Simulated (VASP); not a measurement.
# A VASP study of SrTiO3 (Tausonite) (PBEsol): structure first, properties next, part 3 of 10

Aim: relax SrTiO3 (Tausonite) with PBEsol, compute its properties on that cell and hold them against experiment. Left out of this account: 1 further run (relaxation: it shows nothing beyond the runs told). The start is a cell from a database of measured crystal structures.

VASP 6.6.1, plane waves and PAW; the level of theory is named at each step.

So far, gap on the k-mesh (eV): step 2 (full relaxation (PBEsol)) 1.81.

## 5. Density of states (PBEsol)

Level of this step: PBEsol; plane waves and PAW (Sr_sv, Ti_sv, O) (VASP).

Here the states are counted by energy and projected on the atoms. The mesh is finer than in the run before.

Input file INCAR:

```
SYSTEM = SrTiO3
PREC = Accurate
ENCUT = 520
EDIFF = 1E-06
NELM = 100
ISMEAR = -5
SIGMA = 0.05
LREAL = .FALSE.
ALGO = Normal
GGA = PS
NBANDS = 35
LASPH = .TRUE.
LORBIT = 11
LWAVE = .FALSE.
LCHARG = .FALSE.
KPAR = 4
NEDOS = 2001
```

Input file POSCAR:

```
SrTiO3
1.0
    3.8959389830      0.0000000000      0.0000000000
    0.0000000000      3.8959389830      0.0000000000
    0.0000000000      0.0000000000      3.8959389830
Sr Ti O
1 1 3
Direct
    0.5000000000      0.5000000000      0.5000000000
    0.0000000000      0.0000000000      0.0000000000
    0.5000000000      0.0000000000      0.0000000000
    0.0000000000      0.5000000000      0.0000000000
    0.0000000000      0.0000000000      0.5000000000
```

Input file KPOINTS:

```
Automatic mesh
0
Gamma
9 9 9
0 0 0
```

Potentials, in the order of the species: Sr_sv, Ti_sv and O (PBE family, release 64).

On the command line:

```sh
$ mpirun -np 4 vasp_std
```

Log:

```text
[... set-up lines as in an earlier step ...]
 entering main loop
       N       E                     dE             d eps       ncg     rms          rms(c)
DAV:   1     0.382763328190E+03    0.38276E+03   -0.19721E+04  2450   0.123E+03
DAV:   2    -0.141006681501E+02   -0.39686E+03   -0.37094E+03  2703   0.359E+02
DAV:   3    -0.495992527206E+02   -0.35499E+02   -0.34904E+02  3041   0.109E+02
DAV:   4    -0.516047426257E+02   -0.20055E+01   -0.19972E+01  3749   0.207E+01
DAV:   5    -0.516275983751E+02   -0.22856E-01   -0.22848E-01  3062   0.220E+00    0.271E+01
DAV:   6    -0.423676064342E+02    0.92600E+01   -0.26030E+01  3056   0.508E+01    0.154E+01
DAV:   7    -0.421231262424E+02    0.24448E+00   -0.44413E+00  2841   0.164E+01    0.111E+01
DAV:   8    -0.422696498467E+02   -0.14652E+00   -0.17278E+00  2876   0.131E+01    0.495E+00
DAV:   9    -0.420303582326E+02    0.23929E+00   -0.58231E-01  2791   0.688E+00    0.148E+00
DAV:  10    -0.420221413404E+02    0.82169E-02   -0.24662E-02  3064   0.116E+00    0.782E-01
DAV:  11    -0.420164647562E+02    0.56766E-02   -0.15263E-02  2905   0.129E+00    0.139E-01
DAV:  12    -0.420164877078E+02   -0.22952E-04   -0.79082E-04  2889   0.208E-01    0.752E-02
DAV:  13    -0.420165016739E+02   -0.13966E-04   -0.15836E-04  3563   0.852E-02    0.495E-02
DAV:  14    -0.420164914552E+02    0.10219E-04   -0.40343E-05  3037   0.705E-02    0.738E-03
DAV:  15    -0.420164913400E+02    0.11523E-06   -0.28264E-06  2924   0.104E-02
   1 F= -.42016491E+02 E0= -.42016491E+02  d E =0.000000E+00
```

The job ended after 44 s (4 MPI ranks of AMD EPYC 7R43, shared host; peak memory 0.71 GiB; 2.1 min of CPU time).

OUTCAR, selected parts (step 5):

```text
   k-points           NKPTS =     35   k-points in BZ     NKDIM =     35   number of bands    NBANDS=     35

   NELECT =      40.0000    total number of electrons

 E-fermi :   4.0533

 k-point     1 :       0.0000    0.0000    0.0000
  band No.  band energies     occupation
    ...
     16       2.8841      2.00000
     17       2.8841      2.00000
     18       3.7282      2.00000
     19       3.7282      2.00000
     20       3.7282      2.00000
     21       5.8963      0.00000
     22       5.8963      0.00000
     23       5.8963      0.00000
     24       8.4665      0.00000
     25       8.4665      0.00000
    ...

  Total       -0.0031223     -0.0031223     -0.0031223      0.0000000     -0.0000000      0.0000000
  in kB       -0.0845958     -0.0845958     -0.0845958      0.0000000     -0.0000000      0.0000000
  external PRESSURE =      -0.0845958 kB  Pullay stress =       0.0000000 kB

  FREE ENERGIE OF THE ION-ELECTRON SYSTEM (eV)
  ---------------------------------------------------
  free  energy   TOTEN  =       -42.0164913400 eV

  energy  without entropy=      -42.0164913400  energy(sigma->0) =      -42.01649134

[... 7 parts as in an earlier step ...]

[... 10 further parts left out ...]
```

Numbers from this step:

| Item | Value |
| --- | --- |
| irreducible k-points | 35 |
| Fermi energy | 4.053 eV |
| pressure | -0.008460 GPa |
| valence top at k | 0.4444, 0.4444, 0.4444 |
| gap on the k-mesh | 1.854 eV |
| least direct gap on the k-mesh | 2.168 eV |

The density of states has structure finer than the step of the table below, so its rows give means over 1 eV, whole bins alone (the curve runs from -12.0 to 6.05 eV). Peaks (eV: height): total -4.3: 6.56, -2.9: 10.0, -0.8: 7.54, 3.9: 7.59; O p -4.3: 3.30, -2.9: 5.42, -1.1: 3.98, -0.8: 5.25; Ti d -4.3: 1.23, 3.9: 5.69, 5.4: 1.19; Ti p -2.9: 0.562, -1.2: 0.0905; Sr d -3.0: 0.170, -1.8: 0.0492, -0.8: 0.0701, 3.9: 0.0705.

States under -12.0 eV and over 6.0 eV are left out. Table of density of states by energy, zero at the valence-band top; means over each step; 7 of 9 lines; values in states/eV/cell:

```tsv
energy (eV)	total	O p	Ti d	Ti p	Sr d	Ti s	Sr p
-6	0	0	0	0	0	0	0
-5	0.156	0.0758	0.0178	6.5e-4	0.00120	0.0122	3.5e-4
-4	4.29	2.13	0.792	0.0656	0.0251	0.124	0.0390
-3	5.22	2.72	0.561	0.189	0.0793	0.0236	0.0791
-2	2.29	1.35	0.134	0.0476	0.0295	0.0205	0.0183
-1	5.01	3.37	0.144	0.0604	0.0553	0.00464	0.0358
0	1.03	0.762	0.00370	0.00164	0.00890	2.7e-6	0.00138
1	0	0	0	0	0	0	0
2	0.498	0.0277	0.386	1.9e-5	0.00544	6.1e-5	8.0e-5
3	1.92	0.217	1.43	9.2e-4	0.0172	3.5e-4	0.00166
4	3.58	0.466	2.70	0.00232	0.0376	1.8e-4	0.00664
5	1.08	0.0662	0.883	0.0100	0.00603	0.00879	2.3e-4
```

The gap on this mesh is 1.85 eV, over the 1.81 eV of the band run, since this mesh misses a band edge. In the top eV of the valence band the largest shares in the PAW spheres are O p 71 %; in the lowest eV of the conduction band, Ti d 76 % and O p 7 %. The rest lies in smaller channels or between the spheres.

## 6. Zone-centre phonons (PBEsol)

Zone-centre modes test whether the atoms sit at a minimum within this cell. IBRION = 8 takes the force constants from linear response, which needs tightly converged orbitals.

Input file INCAR:

```
SYSTEM = SrTiO3
PREC = Accurate
ENCUT = 520
EDIFF = 1E-08
NELM = 100
ISMEAR = 0
SIGMA = 0.05
LREAL = .FALSE.
ALGO = Normal
GGA = PS
NBANDS = 26
LASPH = .TRUE.
LORBIT = 11
LWAVE = .FALSE.
LCHARG = .FALSE.
KPAR = 4
IBRION = 8
LEPSILON = .TRUE.
ISIF = 2
```

POSCAR is that of step 5.

Input file KPOINTS:

```
Automatic mesh
0
Gamma
11 11 11
0 0 0
```

On the command line:

```sh
$ mpirun -np 4 vasp_std
```

Log:

```text
[... set-up lines as in an earlier step ...]
 entering main loop
       N       E                     dE             d eps       ncg     rms          rms(c)
DAV:   1     0.428763460925E+03    0.42876E+03   -0.21137E+04  2912   0.167E+03
DAV:   2    -0.104833414509E+02   -0.43925E+03   -0.42590E+03  3462   0.457E+02
DAV:   3    -0.494469772995E+02   -0.38964E+02   -0.38750E+02  3420   0.138E+02
DAV:   4    -0.515822073701E+02   -0.21352E+01   -0.21322E+01  4920   0.277E+01
DAV:   5    -0.516269231321E+02   -0.44716E-01   -0.44675E-01  3864   0.333E+00    0.271E+01
DAV:   6    -0.420583146809E+02    0.95686E+01   -0.55178E+01  4288   0.685E+01    0.159E+01
DAV:   7    -0.420986523154E+02   -0.40338E-01   -0.78183E+00  3694   0.207E+01    0.112E+01
DAV:   8    -0.421276084290E+02   -0.28956E-01   -0.19667E+00  3602   0.145E+01    0.322E+00
DAV:   9    -0.420236163258E+02    0.10399E+00   -0.48827E-01  3736   0.718E+00    0.102E+00
DAV:  10    -0.420287398078E+02   -0.51235E-02   -0.15633E-01  3576   0.253E+00    0.972E-01
DAV:  11    -0.420165842685E+02    0.12156E-01   -0.49911E-02  4436   0.202E+00    0.174E-01
DAV:  12    -0.420165287723E+02    0.55496E-04   -0.24023E-03  3564   0.476E-01    0.108E-01
DAV:  13    -0.420164918529E+02    0.36919E-04   -0.71410E-04  4802   0.227E-01    0.521E-02
DAV:  14    -0.420164933644E+02   -0.15116E-05   -0.14329E-04  3694   0.145E-01    0.260E-02
DAV:  15    -0.420164883019E+02    0.50625E-05   -0.54348E-05  3946   0.774E-02    0.196E-02
DAV:  16    -0.420164870059E+02    0.12960E-05   -0.10829E-05  3468   0.388E-02    0.469E-03
DAV:  17    -0.420164869318E+02    0.74091E-07   -0.12224E-06  4606   0.111E-02    0.199E-03
DAV:  18    -0.420164869662E+02   -0.34448E-07   -0.13027E-07  3784   0.399E-03    0.115E-03
DAV:  19    -0.420164869902E+02   -0.23954E-07   -0.20117E-08  2322   0.141E-03    0.269E-04
DAV:  20    -0.420164869877E+02    0.25098E-08   -0.48463E-09  1818   0.684E-04
   1 F= -.42016487E+02 E0= -.42016487E+02  d E =-.819792E-24
 Linear response reoptimize wavefunctions to high precision
DAV:   1    -0.420164869863E+02    0.13274E-08   -0.22999E-09  2044   0.339E-04
DAV:   2    -0.420164869863E+02    0.11369E-10   -0.52074E-10  1814   0.160E-04
 Linear response G [H, r] |phi>, progress :
  Direction:   1
       N       E                     dE             d eps       ncg     rms
RMM:   1    -0.166922301743E+03   -0.16692E+03   -0.22757E+03  4225   0.676E+02
RMM:   2    -0.133935505895E+03    0.32987E+02   -0.98420E+01  5227   0.663E+01
RMM:   3    -0.136610272478E+03   -0.26748E+01   -0.24971E+01  6868   0.215E+01
RMM:   4    -0.137328411484E+03   -0.71814E+00   -0.72548E+00  7448   0.999E+00
RMM:   5    -0.137609951497E+03   -0.28154E+00   -0.27591E+00  7541   0.558E+00
RMM:   6    -0.137733353285E+03   -0.12340E+00   -0.13655E+00  7561   0.341E+00
RMM:   7    -0.137795685364E+03   -0.62332E-01   -0.75486E-01  7681   0.222E+00
RMM:   8    -0.137822381464E+03   -0.26696E-01   -0.40001E-01  7726   0.151E+00
RMM:   9    -0.137832730956E+03   -0.10349E-01   -0.12578E-01  7758   0.105E+00
RMM:  10    -0.137845715632E+03   -0.12985E-01   -0.76727E-02  7698   0.772E-01
RMM:  11    -0.137854464298E+03   -0.87487E-02   -0.46598E-02  7639   0.572E-01
RMM:  12    -0.137860861755E+03   -0.63975E-02   -0.31320E-02  7602   0.428E-01
RMM:  13    -0.137863821941E+03   -0.29602E-02   -0.26132E-02  7536   0.332E-01
RMM:  14    -0.137866724301E+03   -0.29024E-02   -0.35704E-02  7473   0.268E-01
RMM:  15    -0.137868127507E+03   -0.14032E-02   -0.12952E-02  7449   0.219E-01
RMM:  16    -0.137869813967E+03   -0.16865E-02   -0.14598E-02  7397   0.184E-01
RMM:  17    -0.137870439113E+03   -0.62515E-03   -0.83350E-03  7382   0.157E-01
RMM:  18    -0.137871378732E+03   -0.93962E-03   -0.99594E-03  7353   0.137E-01
RMM:  19    -0.137871754544E+03   -0.37581E-03   -0.81416E-03  7375   0.121E-01
RMM:  20    -0.137872327147E+03   -0.57260E-03   -0.80622E-03  7359   0.109E-01
RMM:  21    -0.137872546162E+03   -0.21902E-03   -0.79795E-03  7362   0.984E-02
RMM:  22    -0.137872923280E+03   -0.37712E-03   -0.74125E-03  7325   0.905E-02
RMM:  23    -0.137873064862E+03   -0.14158E-03   -0.82305E-03  7304   0.841E-02
RMM:  24    -0.137873342023E+03   -0.27716E-03   -0.66926E-03  7283   0.787E-02
RMM:  25    -0.137873433028E+03   -0.91006E-04   -0.80293E-03  7288   0.742E-02
RMM:  26    -0.137873639695E+03   -0.20667E-03   -0.69134E-03  7241   0.703E-02
RMM:  27    -0.137873710550E+03   -0.70855E-04   -0.73903E-03  7252   0.671E-02
RMM:  28    -0.137873882430E+03   -0.17188E-03   -0.67629E-03  7210   0.644E-02
RMM:  29    -0.137873943444E+03   -0.61015E-04   -0.78532E-03  7210   0.621E-02
RMM:  30    -0.137874080807E+03   -0.13736E-03   -0.62776E-03  7182   0.601E-02
RMM:  31    -0.137874135858E+03   -0.55052E-04   -0.79453E-03  7191   0.583E-02
RMM:  32    -0.137874268364E+03   -0.13251E-03   -0.61921E-03  7190   0.568E-02
 Linear response G [H, r] |phi>, progress :
  Direction:   2
       N       E                     dE             d eps       ncg     rms
RMM:   1    -0.157797116769E+03   -0.15780E+03   -0.17049E+03  4217   0.693E+02
RMM:   2    -0.147529653586E+03    0.10267E+02   -0.10184E+02  5357   0.668E+01
RMM:   3    -0.151654064430E+03   -0.41244E+01   -0.32445E+01  7121   0.223E+01
RMM:   4    -0.152467845620E+03   -0.81378E+00   -0.85900E+00  7666   0.108E+01
RMM:   5    -0.152756792995E+03   -0.28895E+00   -0.30843E+00  7726   0.608E+00
RMM:   6    -0.152899585954E+03   -0.14279E+00   -0.17372E+00  7723   0.368E+00
RMM:   7    -0.152967210230E+03   -0.67624E-01   -0.77504E-01  7779   0.239E+00
RMM:   8    -0.152997123823E+03   -0.29914E-01   -0.32408E-01  7831   0.160E+00
RMM:   9    -0.153008779457E+03   -0.11656E-01   -0.17992E-01  7829   0.113E+00
RMM:  10    -0.153022101881E+03   -0.13322E-01   -0.17238E-01  7798   0.827E-01
RMM:  11    -0.153033647683E+03   -0.11546E-01   -0.14181E-01  7724   0.609E-01
RMM:  12    -0.153037625223E+03   -0.39775E-02   -0.66664E-02  7658   0.461E-01
RMM:  13    -0.153042045449E+03   -0.44202E-02   -0.74527E-02  7603   0.356E-01
RMM:  14    -0.153044222298E+03   -0.21768E-02   -0.43705E-02  7592   0.282E-01
RMM:  15    -0.153046088990E+03   -0.18667E-02   -0.44843E-02  7545   0.229E-01
RMM:  16    -0.153047414382E+03   -0.13254E-02   -0.33849E-02  7531   0.189E-01
RMM:  17    -0.153048178623E+03   -0.76424E-03   -0.26980E-02  7486   0.162E-01
RMM:  18    -0.153048911114E+03   -0.73249E-03   -0.21744E-02  7481   0.142E-01
RMM:  19    -0.153049475717E+03   -0.56460E-03   -0.17218E-02  7461   0.126E-01
RMM:  20    -0.153049860739E+03   -0.38502E-03   -0.13585E-02  7460   0.114E-01
RMM:  21    -0.153050200801E+03   -0.34006E-03   -0.11850E-02  7456   0.104E-01
[...]
Born effective charge ion    1 direction 1 :   2.556   0.000   0.000
 Linear response progress:
  Degree of freedom:   2/  4
       N       E                     dE             d eps       ncg     rms          rms(c)
RMM:   1    -0.795408478939E+00   -0.79541E+00    0.59586E+00  6939   0.927E+01
RMM:   2    -0.760755382996E+00    0.34653E-01   -0.15403E-01 11031   0.302E+00    0.284E-01
RMM:   3    -0.759215429955E+00    0.15400E-02   -0.27288E-02 13218   0.754E-01    0.148E-01
RMM:   4    -0.759159411741E+00    0.56018E-04   -0.13870E-02 14793   0.371E-01    0.308E-02
RMM:   5    -0.759902254070E+00   -0.74284E-03   -0.16597E-03 15773   0.141E-01    0.175E-02
RMM:   6    -0.760636920755E+00   -0.73467E-03   -0.23047E-04 15024   0.613E-02    0.433E-03
RMM:   7    -0.760738042099E+00   -0.10112E-03   -0.87439E-05 15952   0.315E-02    0.198E-03
RMM:   8    -0.760731251025E+00    0.67911E-05   -0.37402E-05 16028   0.186E-02    0.126E-03
RMM:   9    -0.760749706417E+00   -0.18455E-04   -0.19925E-05 16176   0.116E-02    0.687E-04
RMM:  10    -0.760744929810E+00    0.47766E-05   -0.11049E-05 16192   0.800E-03    0.239E-04
RMM:  11    -0.760740249328E+00    0.46805E-05   -0.90743E-06 16611   0.581E-03    0.211E-04
RMM:  12    -0.760742121436E+00   -0.18721E-05   -0.63874E-06 16054   0.446E-03    0.134E-04
RMM:  13    -0.760744168911E+00   -0.20475E-05   -0.48778E-06 16076   0.360E-03    0.284E-05
RMM:  14    -0.760743851823E+00    0.31709E-06   -0.42715E-06 16836   0.299E-03    0.702E-05
RMM:  15    -0.760743843514E+00    0.83087E-08   -0.33219E-06 16616   0.257E-03    0.133E-04
RMM:  16    -0.760744042789E+00   -0.19927E-06   -0.31683E-06 16737   0.227E-03    0.157E-04
RMM:  17    -0.760744155400E+00   -0.11261E-06   -0.22383E-06 16565   0.204E-03    0.162E-04
RMM:  18    -0.760744233819E+00   -0.78419E-07   -0.22623E-06 16177   0.186E-03    0.140E-04
 first order change of Fermi-energy   0.88618E-01
 force on displaced ion       2 direction 1 :  -2.145  -0.000   0.000
 Born effective charge ion    2 direction 1 :   7.347   0.000   0.000
 Linear response progress:
  Degree of freedom:   3/  4
       N       E                     dE             d eps       ncg     rms          rms(c)
RMM:   1    -0.383087942391E+00   -0.38309E+00    0.21956E-01 14169   0.338E+00
RMM:   2    -0.369998916802E+00    0.13089E-01   -0.17417E-02 12472   0.827E-01    0.169E-01
RMM:   3    -0.372257588594E+00   -0.22587E-02   -0.69595E-03 13362   0.329E-01    0.918E-02
RMM:   4    -0.374272985879E+00   -0.20154E-02   -0.24873E-03 13405   0.213E-01    0.294E-02
RMM:   5    -0.374619122010E+00   -0.34614E-03   -0.61766E-04 15481   0.922E-02    0.948E-03
RMM:   6    -0.374676464045E+00   -0.57342E-04   -0.25360E-04 15860   0.453E-02    0.550E-03
RMM:   7    -0.374664354729E+00    0.12109E-04   -0.55819E-05 15498   0.239E-02    0.220E-03
RMM:   8    -0.374649171639E+00    0.15183E-04   -0.37956E-05 15229   0.142E-02    0.546E-04
RMM:   9    -0.374652928005E+00   -0.37564E-05   -0.22253E-05 16279   0.815E-03    0.517E-04
RMM:  10    -0.374655787339E+00   -0.28593E-05   -0.19347E-05 15543   0.531E-03    0.178E-04
RMM:  11    -0.374654704487E+00    0.10829E-05   -0.25416E-05 16062   0.343E-03    0.107E-04
RMM:  12    -0.374654798652E+00   -0.94165E-07   -0.12634E-05 16305   0.243E-03    0.107E-04
RMM:  13    -0.374655033516E+00   -0.23486E-06   -0.11208E-05 15779   0.184E-03    0.462E-05
RMM:  14    -0.374654942496E+00    0.91020E-07   -0.57224E-06 15842   0.152E-03    0.989E-05
RMM:  15    -0.374655182181E+00   -0.23969E-06   -0.53122E-06 16051   0.129E-03    0.651E-05
RMM:  16    -0.374655585963E+00   -0.40378E-06   -0.33771E-06 15339   0.118E-03    0.530E-05
RMM:  17    -0.374655441745E+00    0.14422E-06   -0.33603E-06 16457   0.107E-03    0.227E-05
RMM:  18    -0.374655399580E+00    0.42165E-07   -0.18837E-06 15894   0.102E-03    0.270E-05
RMM:  19    -0.374655387557E+00    0.12023E-07   -0.23049E-06 16852   0.969E-04    0.284E-05
RMM:  20    -0.374655289258E+00    0.98299E-07   -0.15680E-06 16133   0.942E-04    0.473E-05
RMM:  21    -0.374655438709E+00   -0.14945E-06   -0.16282E-06 15817   0.924E-04    0.238E-05
RMM:  22    -0.374655499358E+00   -0.60649E-07   -0.12706E-06 16583   0.904E-04    0.266E-05
RMM:  23    -0.374655561130E+00   -0.61772E-07   -0.16171E-06 16237   0.893E-04    0.146E-05
RMM:  24    -0.374655609734E+00   -0.48604E-07   -0.11461E-06 16559   0.884E-04    0.277E-05
RMM:  25    -0.374655636780E+00   -0.27045E-07   -0.11557E-06 16565   0.877E-04    0.164E-05
RMM:  26    -0.374655650789E+00   -0.14009E-07   -0.96972E-07 16462   0.873E-04    0.311E-05
RMM:  27    -0.374655659105E+00   -0.83162E-08   -0.14211E-06 16250   0.868E-04    0.188E-05
RMM:  28    -0.374655663531E+00   -0.44264E-08   -0.10975E-06 15951   0.866E-04    0.329E-05
RMM:  29    -0.374655668996E+00   -0.54649E-08   -0.13165E-06 15956   0.863E-04    0.205E-05
RMM:  30    -0.374655670969E+00   -0.19732E-08   -0.10556E-06 15616   0.862E-04    0.337E-05
[...]
RMM:  57    -0.374655734757E+00    0.12295E-07   -0.12124E-06 16017   0.854E-04    0.320E-05
RMM:  58    -0.374655742500E+00   -0.77431E-08   -0.12494E-06 16224   0.854E-04    0.403E-05
RMM:  59    -0.374655732522E+00    0.99783E-08   -0.14150E-06 16122   0.854E-04    0.314E-05
RMM:  60    -0.374655729323E+00    0.31988E-08   -0.11927E-06 15899   0.854E-04    0.390E-05
RMM:  61    -0.374655723340E+00    0.59830E-08   -0.12502E-06 15993   0.854E-04    0.305E-05
RMM:  62    -0.374655718195E+00    0.51446E-08   -0.11298E-06 16012   0.854E-04    0.377E-05
RMM:  63    -0.374655695457E+00    0.22738E-07   -0.11823E-06 17241   0.855E-04    0.269E-05
RMM:  64    -0.374655701274E+00   -0.58164E-08   -0.12161E-06 15593   0.854E-04    0.348E-05
RMM:  65    -0.374655700326E+00    0.94817E-09   -0.11862E-06 15845   0.854E-04    0.264E-05
RMM:  66    -0.374655702124E+00   -0.17984E-08   -0.11338E-06 15581   0.854E-04    0.335E-05
RMM:  67    -0.374655701406E+00    0.71831E-09   -0.12094E-06 15834   0.854E-04    0.256E-05
RMM:  68    -0.374655695315E+00    0.60906E-08   -0.11306E-06 16935   0.854E-04    0.292E-05
 first order change of Fermi-energy   0.11166E-01
 force on displaced ion       3 direction 1 : -11.743   0.000  -0.000
 Born effective charge ion    3 direction 1 :  -5.819   0.000   0.000
 Linear response progress:
  Degree of freedom:   4/  4
       N       E                     dE             d eps       ncg     rms          rms(c)
RMM:   1    -0.372403352541E+00   -0.37240E+00    0.20977E-01 22315   0.278E+00
RMM:   2    -0.364641447057E+00    0.77619E-02   -0.15874E-02 20674   0.517E-01    0.164E-01
RMM:   3    -0.366190218960E+00   -0.15488E-02   -0.24787E-03 22924   0.188E-01    0.938E-02
RMM:   4    -0.367785398863E+00   -0.15952E-02   -0.89762E-04 22484   0.131E-01    0.183E-02
RMM:   5    -0.367766687340E+00    0.18712E-04   -0.28236E-04 26812   0.532E-02    0.760E-03
RMM:   6    -0.367813881491E+00   -0.47194E-04   -0.10456E-04 28392   0.284E-02    0.443E-03
RMM:   7    -0.367791999750E+00    0.21882E-04   -0.52449E-05 28021   0.183E-02    0.284E-03
RMM:   8    -0.367819601068E+00   -0.27601E-04   -0.21143E-05 27697   0.131E-02    0.110E-03
RMM:   9    -0.367823108456E+00   -0.35074E-05   -0.59397E-06 28826   0.939E-03    0.588E-04
RMM:  10    -0.367823023564E+00    0.84892E-07   -0.14243E-05 28759   0.700E-03    0.286E-04
RMM:  11    -0.367824197707E+00   -0.11741E-05   -0.10728E-05 29590   0.515E-03    0.485E-04
RMM:  12    -0.367824560803E+00   -0.36310E-06   -0.20315E-06 29794   0.395E-03    0.845E-04
RMM:  13    -0.367823943048E+00    0.61775E-06   -0.81511E-07 28104   0.311E-03    0.156E-03
RMM:  14    -0.367823966807E+00   -0.23758E-07   -0.14577E-06 28954   0.249E-03    0.168E-03
RMM:  15    -0.367824593715E+00   -0.62691E-06   -0.13316E-06 28640   0.207E-03    0.186E-03
RMM:  16    -0.367824055016E+00    0.53870E-06   -0.85480E-07 28195   0.179E-03    0.174E-03
 first order change of Fermi-energy   0.87842E-01
 force on displaced ion       3 direction 2 :   0.000  -3.959   0.000
 Born effective charge ion    3 direction 2 :   0.000  -2.036   0.000
 Born effective charges drift removed
 Linear response finished
```

The job ended after 60 min (4 MPI ranks; peak memory 3.2 GiB).

(Continued in part 4 of 10.)

[Lines on the potential files, build, host, timing and source positions are cut from VASP's logs without a mark.]

[Logs are printed without paths, hosts, clocks, repeated set-up lines and the standing remarks that a program may print on its own settings, such as how far it seeks lower states.]

[Hosts, paths, dates, database ids (printed as entryN), source tags and the programs' standing remarks are cut or masked in the printed files.]

[A measured line is paired with the nearest computed mode of its activity, which favours agreement.]

[In band tables of VASP the shares of atoms and orbitals are scaled to a sum of 1 inside the atoms' spheres.]
